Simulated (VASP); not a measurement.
Data:

```
CELL_PARAMETERS angstrom
      0.00000     3.31100     3.31100
      3.31100     0.00000     3.31100
      3.31100     3.31100     0.00000
ATOMIC_POSITIONS crystal
  Mg 0.25000 0.25000 0.25000
  Mg 0.75000 0.75000 0.75000
  Sn 0.00000 0.00000 0.00000
```

Computed with AM05 GGA, VASP's PBE PAW potentials (set 64) (plane waves; VASP). Run with 520 eV cut-off, 8×8×8 Γ-centred mesh, first-order Methfessel-Paxton smearing of 0.10 eV, potentials Mg Sn_d.

Give the stress tensor in GPa (positive for a compressed cell).

```
2.87  0.00  0.00
0.00  2.87  0.00
0.00  0.00  2.87
```
The pressure is its mean diagonal, 2.87 GPa.

The compound is Mg2Sn in the antifluorite structure. This cell is one point of a volume scan, at 0.94 of the reference volume.
